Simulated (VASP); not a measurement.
Li2O (antifluorite), at 0.96 of the tabulated volume:

```
Li2O
1.0
    0.00000     2.27878     2.27878
    2.27878     0.00000     2.27878
    2.27878     2.27878     0.00000
Li O
2 1
Direct
  0.25000   0.25000   0.25000
  0.75000   0.75000   0.75000
  0.00000   0.00000   0.00000
```

The lowest empty band near X, direction across the valley's axis, from PBE with spin-orbit coupling in VASP (PAW); its two spin partners are averaged. The gap over the points computed is 5.04 eV, and the next band on that side lies 8.87 eV away at the edge.

Settings: 520 eV cut-off, 9×9×9 Γ-centred mesh, Gaussian smearing of 0.050 eV, potentials Li_sv O.

| distance from the edge in k (1/Å) | distance in energy (meV) |
|---|---|
| 0.025 | 5.5 |
| 0.035 | 10.8 |
| 0.050 | 22.1 |
| 0.070 | 43.2 |

Question: Fit E(1 + αE) = ħ²k²/2m* (ħ²/2m0 = 3.810 eV Å²) and predict the row at 0.095 1/Å.

Answer: The rows don't resolve α, so a parabola serves: the electron mass is m* = 0.432 m0, and so 79.6 meV. The run gave 79.3 meV, -0.3 meV from the fit.

Left out are points under 3 meV from the edge, since the levels carry 0.1 meV, and points farther than half the way to the next band.

The compound is Li2O in the antifluorite structure. The cell was not relaxed at this level.
